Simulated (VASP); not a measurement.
Here is the system:

```
CELL_PARAMETERS angstrom
      0.00000     2.25248     2.25248
      2.25248     0.00000     2.25248
      2.25248     2.25248     0.00000
ATOMIC_POSITIONS crystal
  Nb 0.00000 0.00000 0.00000
  N  0.50000 0.50000 0.50000
```

Calculation: TPSS meta-GGA, VASP's PBE PAW potentials (set 64) (plane waves; VASP). Numerical set-up: 520 eV cut-off, 14×14×14 Γ-centred mesh, first-order Methfessel-Paxton smearing of 0.10 eV, potentials Nb_sv N.

**Question.** Give the stress tensor in GPa (positive for a compressed cell).

**Answer.** 
```
-16.24    0.00    0.00
  0.00  -16.24    0.00
  0.00    0.00  -16.24
```
The pressure is its mean diagonal, -16.24 GPa.

The compound is NbN in the rock salt structure, the cubic δ form, which competes with hexagonal ones. This cell is one point of a volume scan, at 1.06 of the reference volume. VASP warned that the highest band is occupied, so more bands are needed.
